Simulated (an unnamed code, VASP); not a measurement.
# Cross-check of Ga3As2P between VASP and the unnamed code

Wanted: the spread between two codes on one cell, functional and k mesh. The cell is taken from a series of runs on this material, whose earlier steps may have relaxed, scaled, displaced or heated it; both programs get it as it stands.

Program: the unnamed code. Level of theory: plane waves, with VASP 6.6.1 beside it; PBEsol. Results are calculated unless marked as measured.

## 1. Starting point

The cell holds 12 atoms: 6 Ga, 4 As and 2 P. Cell: a = 3.953 Å, b = 3.953 Å, c = 16.719 Å, α = 90.0°, β = 90.0°, γ = 90.0°. It derives from GaAs. The structure's axis is c.

As a file:

```
Ga As P
1.0
     3.95267    0.00000    0.00000
     0.00000    3.95267    0.00000
     0.00000    0.00000   16.71876
Ga As P
6 4 2
Direct
  0.00000 0.00000 0.03954
  0.50000 0.50000 0.21019
  0.00000 0.00000 0.38102
  0.50000 0.50000 0.55186
  0.00000 0.00000 0.72251
  0.50000 0.50000 0.88102
  0.50000 0.00000 0.12492
  0.00000 0.50000 0.29561
  0.50000 0.00000 0.46644
  0.00000 0.50000 0.63713
  0.50000 0.00000 0.80173
  0.00000 0.50000 0.96031
```

## 2. VASP: G0W0 gap, PBEsol

Quasiparticle shifts depend on high empty states and on the cores, so they are the hardest test of two PAW sets.

Lines of VASP's logs that name or quote its potential files are left out.

The run reads the wave functions of an earlier VASP run, which isn't shown here.

File INCAR:

```
SYSTEM = Ga3As2P
PREC = Accurate
ENCUT = 430
ISMEAR = 0
SIGMA = 0.01
LREAL = .FALSE.
GGA = PS
NBANDS = 336
ALGO = EVGW0
NELMGW = 1
ENCUTGW = 60
NOMEGA = 64
PRECFOCK = Fast
NBANDSGW = 64
LWAVE = .FALSE.
LCHARG = .FALSE.
```

File POSCAR:

```
Ga3As2P
1.0
    3.9526667531      0.0000000000      0.0000000000
    0.0000000000      3.9526667531      0.0000000000
    0.0000000000      0.0000000000     16.7187632196
Ga As P
6 4 2
Direct
    0.0000000000      0.0000000000      0.0395351084
    0.5000000000      0.5000000000      0.2101910291
    0.0000000000      0.0000000000      0.3810242830
    0.5000000000      0.5000000000      0.5518575369
    0.0000000000      0.0000000000      0.7225134575
    0.5000000000      0.5000000000      0.8810242830
    0.5000000000      0.0000000000      0.1249220021
    0.0000000000      0.5000000000      0.2956087313
    0.5000000000      0.0000000000      0.4664398346
    0.0000000000      0.5000000000      0.6371265638
    0.5000000000      0.0000000000      0.8017342396
    0.0000000000      0.5000000000      0.9603143264
```

File KPOINTS:

```
Automatic mesh
0
Gamma
4 4 2
0 0 0
```

Potentials, in the order of the species: Ga_d_GW, As_GW and P_GW (PBE family, release 64).

The run is started by

```console
mpirun -np 16 vasp_std
```

Numbers of over 12 decimals in the logs are rounded to 6 here.

What it wrote:

```text
[banner, memory and clock lines left out]
running   16 mpi-ranks, on    1 nodes
 distrk:  each k-point on   16 cores,    1 groups
 distr:  one band on    1 cores,   16 groups

 POSCAR found type information on POSCAR GaAsP
 POSCAR found :  3 types and      12 ions
|                                                                             |
|           W    W    AA    RRRRR   N    N  II  N    N   GGGG   !!!           |
|           W    W   A  A   R    R  NN   N  II  NN   N  G    G  !!!           |
|           W    W  A    A  R    R  N N  N  II  N N  N  G       !!!           |
|           W WW W  AAAAAA  RRRRR   N  N N  II  N  N N  G  GGG   !            |
|           WW  WW  A    A  R   R   N   NN  II  N   NN  G    G                |
|           W    W  A    A  R    R  N    N  II  N    N   GGGG   !!!           |
|                                                                             |
|     For optimal performance we recommend to set                             |
|       NCORE = 2 up to number-of-cores-per-socket                            |
|     NCORE specifies how many cores store one orbital (NPAR=cpu/NCORE).      |
|     This setting can greatly improve the performance of VASP for DFT.       |
|     The default, NCORE=1 might be grossly inefficient on modern             |
|     multi-core architectures or massively parallel machines. Do your        |
|     Unfortunately you need to use the default for GW and RPA                |
|     calculations (for HF NCORE is supported but not extensively tested      |
|     yet).                                                                   |
|                                                                             |

|                                                                             |
|               ----> ADVICE to this user running VASP <----                  |
|                                                                             |
|     You enforced a specific xc type in the INCAR file but a different       |
|     [... a line on the potential file left out ...]
|     I HOPE YOU KNOW WHAT YOU ARE DOING!                                     |
|                                                                             |

|                                                                             |
|           W    W    AA    RRRRR   N    N  II  N    N   GGGG   !!!           |
|           W    W   A  A   R    R  NN   N  II  NN   N  G    G  !!!           |
|           W    W  A    A  R    R  N N  N  II  N N  N  G       !!!           |
|           W WW W  AAAAAA  RRRRR   N  N N  II  N  N N  G  GGG   !            |
|           WW  WW  A    A  R   R   N   NN  II  N   NN  G    G                |
|           W    W  A    A  R    R  N    N  II  N    N   GGGG   !!!           |
|                                                                             |
|     The default for ENCUTGWSOFT is different in this version of VASP.       |
|     please manually set ENCUTGWSOFT =60 in the INCAR file.                  |
|                                                                             |

 LDA part: xc-table for (Slater+PW92), standard interpolation
 found WAVECAR, reading the header
 POSCAR, INCAR and KPOINTS ok, starting setup
 FFT: planning ... GRIDC
 FFT: planning ... GRID_SOFT
 FFT: planning ... GRID
 reading WAVECAR
 the WAVECAR file was read successfully
 initial charge from wavefunction

 The Fermi energy was updated, please check that it is located mid-gap
 values below the HOMO (VB) or above the LUMO (CB) will cause erroneous energies
 E-fermi :   4.3659

 calculate exact exchange contribution
 the WAVEDER file was read successfully
energies w=
    0.000    0.000    0.344    0.000    0.687    0.000    1.029    0.000
    1.368    0.000    1.704    0.000    2.037    0.000    2.366    0.000
    2.691    0.000    3.011    0.000    3.327    0.000    3.639    0.000
    3.946    0.000    4.249    0.000    4.548    0.000    4.844    0.000
    5.137    0.000    5.427    0.000    5.715    0.000    6.001    0.000
    6.287    0.000    6.572    0.000    6.857    0.000    7.144    0.000
    7.432    0.000    7.722    0.000    8.016    0.000    8.314    0.000
    8.617    0.000    8.927    0.000    9.243    0.000    9.568    0.000
    9.903    0.000   10.249    0.000   10.608    0.000   10.982    0.000
   11.373    0.000   11.783    0.000   12.215    0.000   12.672    0.000
   13.158    0.000   13.677    0.000   14.234    0.000   14.836    0.000
   15.489    0.000   16.202    0.000   16.985    0.000   17.851    0.000
   18.816    0.000   19.901    0.000   21.131    0.000   22.539    0.000
   24.169    0.000   26.079    0.000   28.351    0.000   31.099    0.000
   34.489    0.000   38.776    0.000   44.364    0.000   51.945    0.000
   62.799    0.000   79.594    0.000  108.978    0.000  173.370    0.000
 responsefunction array rank=     304
 LDA part: xc-table for (Slater+PW92), standard interpolation

 allocating   4 responsefunctions rank=   304
 shmem allocating  64 responsefunctions rank=   304
 response function shared by NCSHMEM nodes    1
 Doing            4  frequencies on each core in blocks of           64
NQ=   1    0.0000    0.0000    0.0000,
|.........|.........|.........|.........|.........|.........|.........|.........
 performed       1490000 updates of chi_q(r,r)
 total number of BLAS operations        996.03 Gflops
NQ=   2    0.2500    0.0000    0.0000,
|.........|.........|.........|.........|.........|.........|.........|.........
 performed       3668000 updates of chi_q(r,r)
 total number of BLAS operations       2451.85 Gflops
NQ=   3    0.5000    0.0000    0.0000,
|.........|.........|.........|.........|.........|.........|.........|.........
 performed       5416000 updates of chi_q(r,r)
 total number of BLAS operations       3368.69 Gflops
NQ=   4    0.2500    0.2500    0.0000,
|.........|.........|.........|.........|.........|.........|.........|.........
 performed       7766000 updates of chi_q(r,r)
 total number of BLAS operations       4864.28 Gflops
NQ=   5    0.5000    0.2500    0.0000,
|.........|.........|.........|.........|.........|.........|.........|.........
 performed       9944000 updates of chi_q(r,r)
 total number of BLAS operations       6134.96 Gflops
NQ=   6    0.5000    0.5000    0.0000,
|.........|.........|.........|.........|.........|.........|.........|.........
 performed      11434000 updates of chi_q(r,r)
 total number of BLAS operations       6966.12 Gflops
NQ=   7    0.0000    0.0000    0.5000,
|.........|.........|.........|.........|.........|.........|.........|.........
 performed      12924000 updates of chi_q(r,r)
 total number of BLAS operations       8053.78 Gflops
NQ=   8    0.2500    0.0000    0.5000,
|.........|.........|.........|.........|.........|.........|.........|.........
 performed      15102000 updates of chi_q(r,r)
 total number of BLAS operations       9439.92 Gflops
NQ=   9    0.5000    0.0000    0.5000,
|.........|.........|.........|.........|.........|.........|.........|.........
 performed      16850000 updates of chi_q(r,r)
 total number of BLAS operations      10300.36 Gflops
NQ=  10    0.2500    0.2500    0.5000,
|.........|.........|.........|.........|.........|.........|.........|.........
 performed      19200000 updates of chi_q(r,r)
 total number of BLAS operations      11691.76 Gflops
NQ=  11    0.5000    0.2500    0.5000,
|.........|.........|.........|.........|.........|.........|.........|.........
 performed      21378000 updates of chi_q(r,r)
 total number of BLAS operations      12943.69 Gflops
NQ=  12    0.5000    0.5000    0.5000,
|.........|.........|.........|.........|.........|.........|.........|.........
 performed      22868000 updates of chi_q(r,r)
 total number of BLAS operations      13725.24 Gflops
 resolving degeneracies of screened two electron integrals

 calculate QP shifts <psi_nk| G(iteration)W_0 |psi_nk>: iteration 1
 entering main loop
```

Hardware: 16 MPI ranks of Intel Xeon 6975P-C (Granite Rapids), shared host.

Parts of OUTCAR (step 2):

```text
ion  position               nearest neighbor table
   1  0.000  0.000  0.040-  12 2.38  12 2.38   7 2.44   7 2.44
   2  0.500  0.500  0.210-   7 2.44   7 2.44   8 2.44   8 2.44
   3  0.000  0.000  0.381-   9 2.44   9 2.44   8 2.44   8 2.44
   4  0.500  0.500  0.552-  10 2.44  10 2.44   9 2.44   9 2.44
   5  0.000  0.000  0.723-  11 2.38  11 2.38  10 2.44  10 2.44
   6  0.500  0.500  0.881-  11 2.38  12 2.38  11 2.38  12 2.38
   7  0.500  0.000  0.125-   2 2.44   2 2.44   1 2.44   1 2.44
   8  0.000  0.500  0.296-   3 2.44   3 2.44   2 2.44   2 2.44
   9  0.500  0.000  0.466-   3 2.44   3 2.44   4 2.44   4 2.44
  10  0.000  0.500  0.637-   4 2.44   4 2.44   5 2.44   5 2.44
  11  0.500  0.000  0.802-   5 2.38   5 2.38   6 2.38   6 2.38
  12  0.000  0.500  0.960-   1 2.38   1 2.38   6 2.38   6 2.38

  LATTYP: Found a simple tetragonal cell.
 ALAT       =     3.9526667531
 C/A-ratio  =     4.2297426684

 Subroutine GETGRP returns: Found  8 space group operations
 (whereof  4 operations were pure point group operations)

The static configuration has the point symmetry C_2v.
 The point group associated with its full space group is D_2d.

 Found     12 irreducible k-points:

   k-points           NKPTS =     12   k-points in BZ     NKDIM =     32   number of bands    NBANDS=    336

   dimension x,y,z NGX =    28 NGY =   28 NGZ =  120
   dimension x,y,z NGXF=    56 NGYF=   56 NGZF=  240

   ENCUT  =  430.0 eV  31.60 Ry    5.62 a.u.   6.68  6.68 28.27*2*pi/ulx,y,z

   NELECT =     108.0000    total number of electrons

  energy-cutoff  :      430.00
  volume of cell :      261.21
      direct lattice vectors                 reciprocal lattice vectors
     3.952666753  0.000000000  0.000000000     0.252993754  0.000000000  0.000000000
     0.000000000  3.952666753  0.000000000     0.000000000  0.252993754  0.000000000
     0.000000000  0.000000000 16.718763220     0.000000000  0.000000000  0.059813037

 k-points in reciprocal lattice and weights: Automatic mesh
   0.00000000  0.00000000  0.00000000       0.031
   0.25000000  0.00000000  0.00000000       0.125
   0.50000000  0.00000000  0.00000000       0.062
   0.25000000  0.25000000  0.00000000       0.125
   0.50000000  0.25000000  0.00000000       0.125
   0.50000000  0.50000000  0.00000000       0.031
   0.00000000  0.00000000  0.50000000       0.031
   0.25000000  0.00000000  0.50000000       0.125
   0.50000000  0.00000000  0.50000000       0.062
   0.25000000  0.25000000  0.50000000       0.125
   0.50000000  0.25000000  0.50000000       0.125
   0.50000000  0.50000000  0.50000000       0.031

 E-fermi :   4.3659

 QP shifts <psi_nk| G(iteration)W_0 |psi_nk>: iteration 1
 for sc-GW calculations column KS-energies equals QP-energies in previous step
 and V_xc(KS)=  KS-energies - (<T + V_ion + V_H > + <T+V_H+V_ion>^1  + <V_x>^1)
 k-point   1 :       0.0000    0.0000    0.0000
  band No.  KS-energies  QP-energies   sigma(KS)   V_xc(KS)     V^pw_x(r,r')   Z            occupation Imag(sigma)
    ...
     51       2.9906       2.8464     -11.6539     -11.4637     -13.3683       0.7587       2.0000       0.0520
     52       3.9113       3.8667     -12.2098     -12.1518     -13.2964       0.7690       2.0000       0.0358
     53       3.9562       3.8723     -12.1727     -12.0634     -13.6322       0.7681       2.0000       0.0429
     54       3.9562       3.8723     -12.1727     -12.0634     -13.6322       0.7681       2.0000       0.0429
     55       4.7756       5.6405     -10.5385     -11.6520      -7.5803       0.7768       0.0000      -0.0440
     56       5.1508       5.5651      -9.3810      -9.9172      -5.8192       0.7727       0.0000      -0.0589
     57       5.2091       5.4555      -8.8418      -9.1580      -5.2282       0.7793       0.0000      -0.0612
     58       5.4998       5.8107      -8.9576      -9.3567      -5.3687       0.7791       0.0000      -0.0617
    ...

 k-point   2 :       0.2500    0.0000    0.0000
  band No.  KS-energies  QP-energies   sigma(KS)   V_xc(KS)     V^pw_x(r,r')   Z            occupation Imag(sigma)
    ...
     51       3.0798       2.9921     -11.8576     -11.7427     -13.2596       0.7623       2.0000       0.0438
     52       3.0978       2.9641     -11.7496     -11.5737     -13.4742       0.7601       2.0000       0.0514
     53       3.1172       3.0295     -11.8288     -11.7139     -13.2240       0.7631       2.0000       0.0436
     54       3.7004       3.6064     -12.0442     -11.9215     -13.6074       0.7664       2.0000       0.0457
     55       5.5470       6.1344      -9.9783     -10.7387      -6.6331       0.7726       0.0000      -0.0538
     56       5.6121       6.2134     -10.0268     -10.8050      -6.7031       0.7726       0.0000      -0.0533
     57       5.7671       6.2057      -9.3649      -9.9314      -5.7661       0.7742       0.0000      -0.0611
     58       6.2487       6.7104      -9.5232     -10.1234      -5.8364       0.7692       0.0000      -0.0654
    ...

 k-point   3 :       0.5000    0.0000    0.0000
  band No.  KS-energies  QP-energies   sigma(KS)   V_xc(KS)     V^pw_x(r,r')   Z            occupation Imag(sigma)
    ...
     51       2.8954       2.7527     -11.6715     -11.4832     -13.4881       0.7581       2.0000       0.0541
     52       2.9065       2.7633     -11.6766     -11.4875     -13.4970       0.7579       2.0000       0.0543
     53       2.9389       2.8014     -11.6916     -11.5101     -13.5091       0.7578       2.0000       0.0540
     54       2.9428       2.8047     -11.6979     -11.5156     -13.5158       0.7581       2.0000       0.0541
     55       5.6068       6.2040     -10.1680     -10.9431      -6.8197       0.7703       0.0000      -0.0551
     56       5.6068       6.2040     -10.1680     -10.9431      -6.8197       0.7703       0.0000      -0.0551
     57       5.6877       6.2938     -10.0859     -10.8705      -6.7763       0.7725       0.0000      -0.0549
     58       5.6877       6.2938     -10.0859     -10.8705      -6.7763       0.7725       0.0000      -0.0549
    ...

 k-point   4 :       0.2500    0.2500    0.0000
  band No.  KS-energies  QP-energies   sigma(KS)   V_xc(KS)     V^pw_x(r,r')   Z            occupation Imag(sigma)
    ...
     51       2.2075       2.0387     -11.5611     -11.3359     -13.4108       0.7496       2.0000       0.0575
     52       2.2295       2.0560     -11.5190     -11.2881     -13.3057       0.7518       2.0000       0.0561
     53       2.7338       2.6050     -11.7098     -11.5399     -13.3306       0.7578       2.0000       0.0492
     54       2.7701       2.6418     -11.7461     -11.5769     -13.3725       0.7582       2.0000       0.0494
     55       5.8755       6.2568      -9.2497      -9.7403      -5.7745       0.7772       0.0000      -0.0564
     56       6.8696       7.3802      -9.7102     -10.3770      -5.9514       0.7657       0.0000      -0.0668
     57       6.9249       7.4140      -9.6353     -10.2725      -5.9014       0.7676       0.0000      -0.0667
     58       7.1073       7.7456     -10.0982     -10.9361      -6.4065       0.7618       0.0000      -0.0677
    ...

[... 4 further parts left out ...]
```

[end of part 1 of 2]

[Lines on the potential files, build, host, timing and source positions are cut from VASP's logs without a mark.]

[Logs are printed without paths, hosts, clocks, repeated set-up lines and the standing remarks that a program may print on its own settings, such as how far it seeks lower states.]

[Hosts, paths, dates, database ids (printed as entryN), source tags and the programs' standing remarks are cut or masked in the printed files.]

[VASP runs that did not converge can be left out without a line of their own.]
